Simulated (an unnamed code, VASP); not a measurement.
# MoP2S2 (2H-MoS2 under blue phosphorene, AC) in two plane-wave programs

Wanted: the spread between two codes on one cell, functional and k mesh. The cell is taken from a series of runs on this material, whose earlier steps may have relaxed, scaled, displaced or heated it; both programs get it as it stands.

Calculated with the unnamed code; plane waves, with VASP 6.6.1 beside it; PBE with D3(BJ).

## Step 1: Starting point

The cell holds 5 atoms: 2 S, 1 Mo and 2 P. Its edges and angles: a = 3.188 Å, b = 3.188 Å, c = 26.025 Å, α = 90.0°, β = 90.0°, γ = 120.0°. Vacuum lies along c.

Coordinates:

```xyz
5
Lattice="3.1875 0.0000 0.0000 -1.5938 2.7605 0.0000 0.0000 0.0000 26.0254" Properties=species:S:1:pos:R:3
S     0.0000    1.8403    9.0000
S     0.0000    1.8403   12.1117
Mo    0.0000    0.0000   10.5564
P     0.0000    1.8403   15.7649
P     0.0000    0.0000   17.0254
```

## Step 2: VASP: single point, PBE with D3(BJ)

A single point takes one fixed geometry, so differences don't come from the geometry; what else differs is listed under the comparison.

Lines of VASP's logs that name or quote its potential files are left out.

Input file INCAR:

```
SYSTEM = MoP2S2
PREC = Accurate
ENCUT = 400
EDIFF = 1E-06
NELM = 120
ISMEAR = -1
SIGMA = 0.02585
LREAL = .FALSE.
ALGO = Normal
GGA = PE
IVDW = 12
NBANDS = 24
LASPH = .TRUE.
LORBIT = 11
LWAVE = .FALSE.
LCHARG = .FALSE.
ISIF = 2
LDIPOL = .TRUE.
IDIPOL = 3
DIPOL = 0.5 0.5 0.493
LVHAR = .TRUE.
GGA_COMPAT = .FALSE.
EFERMI = MIDGAP
NELMDL = -8
KPAR = 2
```

Input file POSCAR:

```
MoP2S2
1.0
    3.1875327972      0.0000000000      0.0000000000
   -1.5937663986      2.7604843778      0.0000000000
    0.0000000000      0.0000000000     26.0253656830
S Mo P
2 1 2
Direct
    0.3333333333      0.6666666667      0.3458164665
    0.3333333333      0.6666666667      0.4653799247
    0.0000000000      0.0000000000      0.4056211329
    0.3333333333      0.6666666667      0.6057499818
    0.0000000000      0.0000000000      0.6541835335
```

Input file KPOINTS:

```
Automatic mesh
0
Gamma
18 18 1
0 0 0
```

The projector-augmented-wave data sets are S, Mo_sv and P (PBE family, release 64).

Started as:

```bash
mpirun -np 2 vasp_std
```

Numbers of over 12 decimals in the logs are rounded to 6 here.

Log:

```text
[banner, memory and clock lines left out]
running    2 mpi-ranks, on    1 nodes
 distrk:  each k-point on    1 cores,    2 groups
 distr:  one band on    1 cores,    1 groups

 POSCAR found type information on POSCAR S MoP
 POSCAR found :  3 types and       5 ions
 LDA part: xc-table for (Slater+PW92), standard interpolation
 POSCAR, INCAR and KPOINTS ok, starting setup
 FFT: planning ... GRIDC
 FFT: planning ... GRID_SOFT
 FFT: planning ... GRID
 WAVECAR not read
 entering main loop
       N       E                     dE             d eps       ncg     rms          rms(c)
DAV:   1     0.189122445813E+03    0.18912E+03   -0.16015E+04  2360   0.990E+02
DAV:   2    -0.183707320834E+02   -0.20749E+03   -0.20289E+03  2376   0.225E+02
DAV:   3    -0.338151514953E+02   -0.15444E+02   -0.15316E+02  2336   0.588E+01
DAV:   4    -0.341371377700E+02   -0.32199E+00   -0.32067E+00  2416   0.943E+00
DAV:   5    -0.341477436204E+02   -0.10606E-01   -0.10594E-01  2488   0.156E+00
DAV:   6    -0.341481058114E+02   -0.36219E-03   -0.36213E-03  2624   0.246E-01
DAV:   7    -0.341481128152E+02   -0.70039E-05   -0.70036E-05  2512   0.295E-02
DAV:   8    -0.341481130560E+02   -0.24076E-06   -0.24080E-06  1952   0.414E-03    0.248E+01
DAV:   9    -0.329474823280E+02    0.12006E+01   -0.72273E+00  1952   0.182E+01    0.102E+01
DAV:  10    -0.327593898168E+02    0.18809E+00   -0.36450E+00  1936   0.129E+01    0.636E+00
DAV:  11    -0.325059583512E+02    0.25343E+00   -0.66338E-01  1896   0.601E+00    0.207E+00
DAV:  12    -0.325107550919E+02   -0.47967E-02   -0.68533E-02  2272   0.142E+00    0.100E+00
DAV:  13    -0.325049639328E+02    0.57912E-02   -0.20014E-02  2032   0.105E+00    0.228E-01
DAV:  14    -0.325048597990E+02    0.10413E-03   -0.14780E-03  2336   0.239E-01    0.112E-01
[...]
DAV:  20    -0.325049198086E+02   -0.29687E-04   -0.36089E-06  1864   0.833E-03    0.285E-03
DAV:  21    -0.325049306295E+02   -0.10821E-04   -0.84873E-07  1616   0.488E-03    0.178E-03
DAV:  22    -0.325049434137E+02   -0.12784E-04   -0.83454E-07  1624   0.420E-03    0.168E-03
DAV:  23    -0.325049494990E+02   -0.60854E-05   -0.74956E-07  1608   0.282E-03    0.563E-04
DAV:  24    -0.325049549887E+02   -0.54896E-05   -0.23605E-07  1360   0.186E-03    0.565E-04
DAV:  25    -0.325049584054E+02   -0.34167E-05   -0.13674E-07  1256   0.121E-03    0.579E-04
DAV:  26    -0.325049601440E+02   -0.17386E-05   -0.87663E-08  1224   0.103E-03    0.137E-04
DAV:  27    -0.325049604512E+02   -0.30721E-06   -0.95420E-09   992   0.392E-04
   1 F= -.34072776E+02 E0= -.34072776E+02  d E =-.136645E-13
```

OUTCAR, selected parts (step 2):

```text
ion  position               nearest neighbor table
   1  0.333  0.667  0.346-   3 2.41   3 2.41   3 2.41
   2  0.333  0.667  0.465-   3 2.41   3 2.41   3 2.41
   3  0.000  0.000  0.406-   2 2.41   2 2.41   2 2.41   1 2.41   1 2.41   1 2.41
   4  0.333  0.667  0.606-   5 2.23   5 2.23   5 2.23
   5  0.000  0.000  0.654-   4 2.23   4 2.23   4 2.23

  LATTYP: Found a hexagonal cell.
 ALAT       =     3.1875327972
 C/A-ratio  =     8.1647365969

 Subroutine GETGRP returns: Found  6 space group operations
 (whereof  6 operations were pure point group operations)

The static configuration has the point symmetry C_3v.

 Found     37 irreducible k-points:

   k-points           NKPTS =     37   k-points in BZ     NKDIM =     37   number of bands    NBANDS=     24

   dimension x,y,z NGX =    24 NGY =   24 NGZ =  180
   dimension x,y,z NGXF=    48 NGYF=   48 NGZF=  360

   ENCUT  =  400.0 eV  29.40 Ry    5.42 a.u.   5.20  5.20 42.44*2*pi/ulx,y,z

   NELECT =      36.0000    total number of electrons

 k-points in reciprocal lattice and weights: Automatic mesh
   0.00000000  0.00000000  0.00000000       0.003
   0.05555556  0.00000000  0.00000000       0.019
   0.11111111  0.00000000  0.00000000       0.019
   0.16666667  0.00000000  0.00000000       0.019
   0.22222222  0.00000000  0.00000000       0.019
   0.27777778  0.00000000  0.00000000       0.019
   0.33333333 -0.00000000  0.00000000       0.019
   0.38888889  0.00000000  0.00000000       0.019
   0.44444444  0.00000000  0.00000000       0.019
[...]
0.33333333  0.27777778  0.00000000       0.037
   0.33333333  0.33333333  0.00000000       0.006

 dipolmoment           0.000000      0.000000     -0.004062 electrons x Angstroem

 average (electrostatic) potential at core
       1 -92.3044       2 -92.3061       3 -82.6355       4 -89.3129       5 -89.3151

 E-fermi :  -0.1274

 k-point     1 :       0.0000    0.0000    0.0000
  band No.  band energies     occupation
    ...
     14      -2.5594      2.00000
     15      -1.8739      2.00000
     16      -1.0418      2.00000
     17      -1.0418      2.00000
     18      -0.8653      2.00000
     19       1.7229      0.00000
     20       1.7229      0.00000
     21       1.9857      0.00000
     22       1.9857      0.00000
     23       2.9705      0.00000
    ...

 k-point     2 :       0.0556    0.0000    0.0000
  band No.  band energies     occupation
    ...
     14      -2.4479      2.00000
     15      -1.8136      2.00000
     16      -1.5062      2.00000
     17      -1.1755      2.00000
     18      -0.8890      2.00000
     19       1.6562      0.00000
     20       1.8062      0.00000
     21       1.8580      0.00000
     22       1.9326      0.00000
     23       2.8506      0.00000
    ...

 k-point     3 :       0.1111    0.0000    0.0000
  band No.  band energies     occupation
    ...
     14      -2.5406      2.00000
     15      -2.3234      2.00000
     16      -1.6994      2.00000
     17      -1.5084      2.00000
     18      -0.9782      2.00000
     19       1.5456      0.00000
     20       1.5768      0.00000
     21       1.7900      0.00000
     22       2.0266      0.00000
     23       2.4646      0.00000
    ...

 Edisp (eV)   -1.56782

  Total      -0.21310    -0.21310    -0.28262    -0.00000    -0.00000     0.00000
  in kB      -1.49094    -1.49094    -1.97735    -0.00000    -0.00000     0.00000
  external pressure =       -1.65 kB  Pullay stress =        0.00 kB

  energy-cutoff  :      400.00
  volume of cell :      229.00
      direct lattice vectors                 reciprocal lattice vectors
     3.187532797  0.000000000  0.000000000     0.313722262  0.181127633  0.000000000
    -1.593766399  2.760484378  0.000000000     0.000000000  0.362255265  0.000000000
     0.000000000  0.000000000 26.025365683     0.000000000  0.000000000  0.038424052

 POSITION                                       TOTAL-FORCE (eV/Angst)
 -----------------------------------------------------------------------------------
     -0.00000      1.84032      9.00000        -0.000000      0.000000      0.010227
     -0.00000      1.84032     12.11168         0.000000     -0.000000     -0.010500
      0.00000      0.00000     10.55644         0.000000     -0.000000     -0.000775
     -0.00000      1.84032     15.76486         0.000000      0.000000      0.097791
      0.00000      0.00000     17.02537        -0.000000      0.000000     -0.096742
 -----------------------------------------------------------------------------------
    total drift:                                0.000000     -0.000000      0.000151

  FREE ENERGIE OF THE ION-ELECTRON SYSTEM (eV)
  ---------------------------------------------------
  free  energy   TOTEN  =       -34.0727760831 eV

  energy  without entropy=      -34.0727760831  energy(sigma->0) =      -34.07277608

 vacuum level on the upper side and lower side of the slab         4.822         4.905

 total charge
# of ion       s       p       d       tot
------------------------------------------
    1        1.363   2.338   0.000   3.700
    2        1.364   2.340   0.000   3.704
    3        2.289   6.218   3.933  12.441
    4        1.097   1.376   0.000   2.473
    5        1.095   1.376   0.000   2.471
--------------------------------------------------
tot          7.209  13.647   3.933  24.790

[... 3 further parts left out ...]
```

This run has no spin polarisation, so a moment on Mo, if there is one, isn't seen.

## Step 3: unnamed code: single point, PBE with D3(BJ)

The unnamed code runs on its default PAW (the set named soft_2) files.

The same cell, functional, mesh and smearing now go to the unnamed code, which takes its cutoff from its data sets.

Input file input.yaml:

```yaml
crystal:
  lattice:
    - [3.1875327972, 0.0, 0.0]
    - [-1.5937663986, 2.7604843778, 0.0]
    - [0.0, 0.0, 26.025365683]
  atoms:
    - { symbol: S, position: [0.3333333333, 0.6666666667, 0.3458164665] }
    - { symbol: Mo, position: [0.0, 0.0, 0.4056211329] }
    - { symbol: S, position: [0.3333333333, 0.6666666667, 0.4653799247] }
    - { symbol: P, position: [0.3333333333, 0.6666666667, 0.6057499818] }
    - { symbol: P, position: [0.0, 0.0, 0.6541835335] }
kpoints:
  mp_grid: { grid: [18, 18, 1] }
  band_path:
    path: [[0, 0, 0], [0.5, 0, 0], [0.33333333, 0.33333333, 0], [0, 0, 0]]
    npoints: 16
hamiltonian:
  xc: pbe
  dispersion: d3bj
scf:
  occupations: { method: fermi_dirac, width: 0.02585 }
  convergence: { dr2_threshold: 1.0e-10 }
efield:
  axis: 3
  dipole_correction: true
  ramp_position: 0.97
  ramp_width: 0.06
  amplitude: 0
output:
  dos: { projected: true, e_range: [-6, 5] }
  write_potential: true
  write_density: true
  volumetric_format: npy
  elf: true
```

Started as:

```bash
dft run input.yaml --threads 2 --pin off --max-ram 4096MiB --backend cpu --events-out ev --progress --plain --runs-dir out
```

Log:

```text
Engine: dft, x86_64-unknown-linux-gnu
Pseudopotentials: kind: paw
Pseudopotential: S, paw, valence charge 6, recommended cutoff 420 eV (normal), S.paw
Pseudopotential: Mo, paw, valence charge 14, recommended cutoff 420 eV (normal), Mo.paw
Pseudopotential: P, paw, valence charge 5, recommended cutoff 420 eV (normal), P.paw
Functional definition: PBE
  parameter kappa = 0.804
  parameter beta = 0.066725
  exchange = pbe_x(kappa = kappa, mu = beta*pi^2/3)
  correlation = pbe_c(beta = beta)
Crystal: 5 atoms, lattice volume = 229.001 Å³
Basis set: ecut = 420 eV, 4527 PW (Γ)
Bands: 23, of which v1, the nominal top of the filled ones, is band 18 counted from 1 (17 counted from 0)
Symmetry: 6 space group operations
Space group: P3m1 (ITA 156), of the structure as read, at distance tolerance 6.1e-5 Å
k-points: 37 of 324 (time reversal used)
Non-local potential: S, projectors of the file, l = 0: 2, l = 1: 2, l = 2: 2
Non-local potential: Mo, projectors of the file, l = 0: 3, l = 1: 2, l = 2: 2, l = 3: 1
Non-local potential: P, projectors of the file, l = 0: 2, l = 1: 2, l = 2: 2
PAW form: soft (Blöchl's): semilocal exchange-correlation on the pseudo side does not see the compensation charge
PAW one-centre angular grid: S, 110 points (default); XC on 64 Gauss nodes
PAW one-centre angular grid: Mo, 590 points (default); XC on 64 Gauss nodes
PAW one-centre angular grid: P, 110 points (default); XC on 64 Gauss nodes
Initial density: superposition of atomic densities (neutral atoms: chi_scale 0, normalization atom), corrected by the library's trained network
Initial wavefunctions: pseudopotential atomic-orbital guess
Functional: x = pbe(κ = 0.804, μ = 0.219515), c = pbe(β = 0.066725)
SCF iter   1: F=—  HF=-8275.623917 eV  |F-HF|=—  |Δ(HF+E_count)|=         —  Δρ=2.97e-3  dr2=2.37e-2  ethr=1.77e-3  p=0.007 e·Å  D=5.29e-3 V/Å  ΔV_dip=-0.14 eV  dr2_dipole=5.12e-4  V_vac-E_F(+/−)=5.00/5.14 eV  ⟨swp⟩=10.6  Hψ=5775  notcnv=0
efield: sawtooth ramp at fractional position 0.9700 (set: `efield.ramp_position`, or a place that a band, a saddle search or an elastic batch's reference lends), width 0.0600; the density the first Hamiltonian is built on has a dipole p = 0.007 e·Å; the dipole correction subtracts the counter field D = 5.29e-3 V/Å, which shifts the + side's vacuum level by -0.14 eV against the − side's; the planar-averaged density in the ramp window peaks in size at 1.6e-5 e/Å³
preconditioner: auto → none  [insulator: Δε(μ)=1.422 eV  Ē_g=8.076 eV  σ=0.026 eV  W_gap=1.00  n_scr=16 (ndim 8)  ℏωp=13.0 eV  f_vac=0.550  D(μ)=0.00/eV (n_scr^D=0)  ε∞_Penn≈3.6]
SCF iter   2: F=—  HF=-8275.650182 eV  |F-HF|=—  |Δ(HF+E_count)|=   2.63e-2  Δρ=3.39e-3  dr2=2.33e-1  ethr=6.58e-5  p=0.025 e·Å  D=1.95e-2 V/Å  ΔV_dip=-0.51 eV  dr2_dipole=2.04e-2  V_vac-E_F(+/−)=4.94/5.45 eV  ⟨swp⟩=4.9  Hψ=2483  notcnv=0  defer=36
SCF iter   3: F=—  HF=-8275.629889 eV  |F-HF|=—  |Δ(HF+E_count)|=   2.03e-2  Δρ=1.67e-3  dr2=2.94e-2  ethr=6.58e-5  p=-0.004 e·Å  D=-3.20e-3 V/Å  ΔV_dip=0.08 eV  dr2_dipole=6.21e-3  V_vac-E_F(+/−)=5.05/4.97 eV  ⟨swp⟩=4.1  Hψ=1873  notcnv=0  defer=37
SCF iter   4: F=—  HF=-8275.629960 eV  |F-HF|=—  |Δ(HF+E_count)|=   7.13e-5  Δρ=1.29e-3  dr2=1.39e-2  ethr=6.58e-5  p=0.016 e·Å  D=1.28e-2 V/Å  ΔV_dip=-0.33 eV  dr2_dipole=2.99e-3  V_vac-E_F(+/−)=4.84/5.17 eV  ⟨swp⟩=3.1  Hψ=1550  notcnv=0  defer=36
SCF iter   5: F=—  HF=-8275.628624 eV  |F-HF|=—  |Δ(HF+E_count)|=   1.34e-3  Δρ=4.68e-4  dr2=5.72e-4  ethr=3.85e-5  p=0.006 e·Å  D=5.12e-3 V/Å  ΔV_dip=-0.13 eV  dr2_dipole=5.04e-5  V_vac-E_F(+/−)=4.95/5.09 eV  ⟨swp⟩=2.2  Hψ=1157  notcnv=0  defer=36
SCF iter   6: F=—  HF=-8275.628779 eV  |F-HF|=—  |Δ(HF+E_count)|=   1.55e-4  Δρ=2.56e-4  dr2=3.57e-4  ethr=1.59e-6  p=0.006 e·Å  D=4.39e-3 V/Å  ΔV_dip=-0.11 eV  dr2_dipole=2.83e-5  V_vac-E_F(+/−)=4.94/5.06 eV  ⟨swp⟩=2.2  Hψ=1304  notcnv=0  defer=36
SCF iter   7: F=—  HF=-8275.628782 eV  |F-HF|=—  |Δ(HF+E_count)|=   3.28e-6  Δρ=8.47e-5  dr2=7.20e-6  ethr=9.91e-7  p=0.004 e·Å  D=3.33e-3 V/Å  ΔV_dip=-0.09 eV  dr2_dipole=4.88e-8  V_vac-E_F(+/−)=4.97/5.06 eV  ⟨swp⟩=2.0  Hψ=1068  notcnv=0  defer=36
SCF iter   8: F=—  HF=-8275.628788 eV  |F-HF|=—  |Δ(HF+E_count)|=   5.73e-6  Δρ=1.80e-5  dr2=4.64e-7  ethr=2.00e-8  p=0.004 e·Å  D=3.32e-3 V/Å  ΔV_dip=-0.09 eV  dr2_dipole=5.14e-8  V_vac-E_F(+/−)=4.97/5.06 eV  ⟨swp⟩=2.5  Hψ=1664  notcnv=0  defer=36
SCF iter   9: F=—  HF=-8275.628717 eV  |F-HF|=—  |Δ(HF+E_count)|=   7.03e-5  Δρ=5.65e-6  dr2=4.31e-8  ethr=1.29e-9  p=0.004 e·Å  D=3.37e-3 V/Å  ΔV_dip=-0.09 eV  dr2_dipole=2.80e-10  V_vac-E_F(+/−)=4.97/5.06 eV  ⟨swp⟩=2.2  Hψ=1383  notcnv=0  defer=36
SCF iter  10: F=—  HF=-8275.628718 eV  |F-HF|=—  |Δ(HF+E_count)|=   7.81e-8  Δρ=1.20e-6  dr2=1.48e-9  ethr=1.20e-10  p=0.004 e·Å  D=3.38e-3 V/Å  ΔV_dip=-0.09 eV  dr2_dipole=1.23e-12  V_vac-E_F(+/−)=4.97/5.06 eV  ⟨swp⟩=2.1  Hψ=1317  notcnv=0  defer=36
SCF iter  11: F=—  HF=-8275.628718 eV  |F-HF|=—  |Δ(HF+E_count)|=   9.11e-9  Δρ=2.41e-7  dr2=4.05e-10  ethr=4.12e-12  p=0.004 e·Å  D=3.39e-3 V/Å  ΔV_dip=-0.09 eV  dr2_dipole=2.41e-11  V_vac-E_F(+/−)=4.97/5.06 eV  ⟨swp⟩=2.4  Hψ=1574  notcnv=0  defer=36
SCF iter  12: F=—  HF=-8275.628718 eV  |F-HF|=—  |Δ(HF+E_count)|=  4.91e-10  Δρ=1.26e-7  dr2=2.94e-10  ethr=1.13e-12  p=0.004 e·Å  D=3.38e-3 V/Å  ΔV_dip=-0.09 eV  dr2_dipole=6.22e-11  V_vac-E_F(+/−)=4.97/5.06 eV  ⟨swp⟩=2.0  Hψ=1192  notcnv=0  defer=36
SCF iter  13: F=-8275.628718 eV  HF=-8275.628718 eV  |F-HF|=3.46e-11  |Δ(HF+E_count)|=  3.64e-12  Δρ=5.13e-8  dr2=1.21e-11  ethr=1.00e-12  p=0.004 e·Å  D=3.39e-3 V/Å  ΔV_dip=-0.09 eV  dr2_dipole=1.37e-12  V_vac-E_F(+/−)=4.97/5.06 eV  ⟨swp⟩=7.1  Hψ=2747  notcnv=0
SCF 1 converged in 13 iterations: F = -8275.628718 eV  dr2 = 1.21e-11
  greatest PAW one-centre occupation: 0.998 electrons in one spin orbital (limit 2), on the Mo atom at site 1 (counted from 0), in its partial waves of l = 0
NSCF: frozen V_eff on 49 k-points
efield: sawtooth ramp at fractional position 0.9700 (kept from the solve that this one continues, or follows in the run), width 0.0600; the density the first Hamiltonian is built on has a dipole p = 0.004 e·Å; the dipole correction subtracts the counter field D = 3.39e-3 V/Å, which shifts the + side's vacuum level by -0.09 eV against the − side's; the planar-averaged density in the ramp window peaks in size at 1.8e-6 e/Å³
WARN: The output density's exchange-correlation potential varies sharply where the density is thin. Do not read a vacuum level from v_tot or v_xc, or from such a field of the output density. On a cell that repeats whose density bears no net charge and no dipole along the vacuum's axis use v_es (v_loc + v_h of the components); under efield.dipole_correction with no amplitude use v_es + v_field, which holds any externa [...]
SCF converged after 13 iterations
Free energy (F): -8275.628718 eV
Harris-Foulkes:  -8275.628718 eV  (|F-HF|=3.46e-11)
Internal energy: -8275.628718 eV  (E = F + TS)
E sigma→0 (E₀):  -8275.628718 eV
Fermi energy:    0.832407 eV
Dipole field:    D = 0.003387 V/Å  (p = 0.004287 e·Å, saw-weighted, corrected)
Work function:   Φ+ = 4.9674 eV   Φ− = 5.0556 eV
Levels:          The Fermi level and band energies are counted from a zero that moves with the ramp; work functions are not
--- Per-component energies (eV) ---
  E_band       = -479.962122
  E_kinetic    = 796.040272
  E_local      = -25734.369013  (includes V_loc(G=0)·N_el)
  E_nonlocal   = 267.369671
  E_hartree    = 12442.492676
  E_xc         = -500.885846
  E_vxc        = -525.659307  (∫ρ·V_xc dr)
  E_paw        = -5540.247147  (= ΣΔE_a)
  E_vpaw       = -168.430951  (= ΣTr[D̂ρ^β])
  E_aug_tail   = 0.000049  (compensation charges beyond the density's cutoff)
  E_efield     = 0.000007  (sawtooth field / dipole correction)
  E_vefield    = 0.101789  (∫n·V_field dr)
  E_ewald      = 9995.538601
  E_disp       = -1.567988  (pairwise vdW)
  E_smearing   = -0.000000  (= −TS)
  E_closure    = -0.000000  (closes the sum)
  Σ components = -8275.628718   (vs F -8275.628718, Δ=0.00e0)
--- Band table (eV; the first three rows and the last of 37) ---
  k-point 0: bands = [... 14 lower, -0.9040, -0.1055, -0.1055, 0.0994, 2.6793, 2.6793, 2.9436, 2.9436, ... 1 higher]
  k-point 1: bands = [... 14 lower, -0.8444, -0.5719, -0.2389, 0.0759, 2.6116, 2.7625, 2.8154, 2.8903, ... 1 higher]
  k-point 2: bands = [... 14 lower, -1.3600, -0.7302, -0.5713, -0.0124, 2.4988, 2.5331, 2.7474, 2.9827, ... 1 higher]
  k-point 36: bands = [... 14 lower, -2.4059, -2.1387, -1.9304, -0.0971, 1.5611, 1.5868, 3.0224, 3.4526, ... 1 higher]
```

It took 34 s on 2 threads of Intel Xeon at 2.50GHz (Skylake/Cascade Lake), shared host; peak memory 0.59 GiB.

Reading the cycles: dr2 is the Hartree energy of the density residual (eV), the measure of convergence; HF is the Harris–Foulkes estimate of the energy, which meets the free energy F at convergence.

## Step 4: Side by side

Known differences besides the potentials themselves: the cutoff is 420 eV in the unnamed code and 400 eV in VASP. Total energies have different zeros and are not compared.

Both answers:

| quantity | unnamed code | VASP | difference |
| --- | --- | --- | --- |
| gap on the k mesh (eV) | 1.462 | 1.476 | -0.014 |

A gap on the mesh is an upper bound, since the band edges may lie between its points. Where the cell holds vacuum, a pressure given here is an average over it and none of the material.

## Step 5: What came out

```
difference in gap on the k mesh (single point, PBE with D3(BJ)) : -0.014 eV
```

**Reading.** The difference in gap on the k mesh is -0.014 eV (single point, PBE with D3(BJ)), within the 0.08 eV picked in this series as the mark of a large difference. Such differences can come from data sets, numerical settings and the points named under the comparisons, not from the functional's error against experiment.

[Lines on the potential files, build, host, timing and source positions are cut from VASP's logs without a mark.]

[Logs are printed without paths, hosts, clocks, repeated set-up lines and the standing remarks that a program may print on its own settings, such as how far it seeks lower states.]

[Hosts, paths, dates, database ids (printed as entryN), source tags and the programs' standing remarks are cut or masked in the printed files.]

[VASP runs that did not converge can be left out without a line of their own.]
